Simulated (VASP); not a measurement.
Data:

```
CELL_PARAMETERS angstrom
      4.55356     0.00000     0.00000
      0.00000     4.55356     0.00000
      0.00000     0.00000     2.92366
ATOMIC_POSITIONS crystal
  Ti 0.00000 0.00000 0.00000
  Ti 0.50000 0.50000 0.50000
  O  0.30400 0.30400 0.00000
  O  0.80400 0.19600 0.50000
  O  0.19600 0.80400 0.50000
  O  0.69600 0.69600 0.00000
```

Computed with LDA (Ceperley-Alder, Perdew-Zunger), VASP's LDA PAW potentials (set 64) (plane waves; VASP). Settings: 600 eV cut-off, 8×8×10 Γ-centred mesh, Gaussian smearing of 0.050 eV, potentials Ti_sv O.

Each row applies one change to this cell, which was relaxed at other settings and keeps the small stress of the first row; at a fixed cut-off the stress holds a Pulay part, so it need not integrate to ΔE exactly. Stress is in GPa, positive when the cell is compressed; gaps are those on the k-mesh, and 0.00 means metallic.

| change | ΔE (meV/atom) | σxx | σyy | σzz | largest shear component, with its sign (GPa) | largest force (eV/Å) | gap (eV) |
|---|---|---|---|---|---|---|---|
| none | 0.0 | -0.19 | -0.19 | -0.35 | 0.00 | 0.015 | 1.82 |
| shear strain γ_xy = +0.5 % with the ions relaxed | 0.2 | -0.23 | -0.23 | -0.41 | -1.23 | 0.003 | 1.81 |
| shear strain γ_xy = -0.5 % with the ions relaxed | 0.2 | -0.23 | -0.23 | -0.41 | 1.23 | 0.003 | 1.81 |
| shear strain γ_xy = +1.0 % with the ions relaxed | 0.8 | -0.20 | -0.20 | -0.38 | -2.45 | 0.001 | 1.81 |
| shear strain γ_xy = -1.0 % with the ions relaxed | 0.8 | -0.20 | -0.20 | -0.38 | 2.45 | 0.001 | 1.81 |
| shear strain γ_xy = +1.5 % with the ions relaxed | 1.7 | -0.16 | -0.16 | -0.34 | -3.67 | 0.000 | 1.82 |
| shear strain γ_xy = -1.5 % with the ions relaxed | 1.7 | -0.16 | -0.16 | -0.34 | 3.67 | 0.000 | 1.82 |
| shear strain γ_xy = +2.0 % with the ions relaxed | 3.1 | -0.10 | -0.10 | -0.29 | -4.90 | 0.001 | 1.82 |
| shear strain γ_xy = -2.0 % with the ions relaxed | 3.1 | -0.10 | -0.10 | -0.29 | 4.90 | 0.001 | 1.82 |
| shear strain γ_xy = +2.5 % with the ions relaxed | 4.8 | -0.02 | -0.02 | -0.22 | -6.12 | 0.000 | 1.81 |
| shear strain γ_xy = -2.5 % with the ions relaxed | 4.8 | -0.02 | -0.02 | -0.22 | 6.12 | 0.000 | 1.81 |
| shear strain γ_xy = +3.0 % with the ions relaxed | 7.0 | 0.07 | 0.07 | -0.13 | -7.35 | 0.002 | 1.80 |
| shear strain γ_xy = -3.0 % with the ions relaxed | 7.0 | 0.07 | 0.07 | -0.13 | 7.35 | 0.002 | 1.80 |

Failed runs are left out, and for metals the shear rows, which the mesh's noise covers.

The compound is TiO2 in the rutile structure.
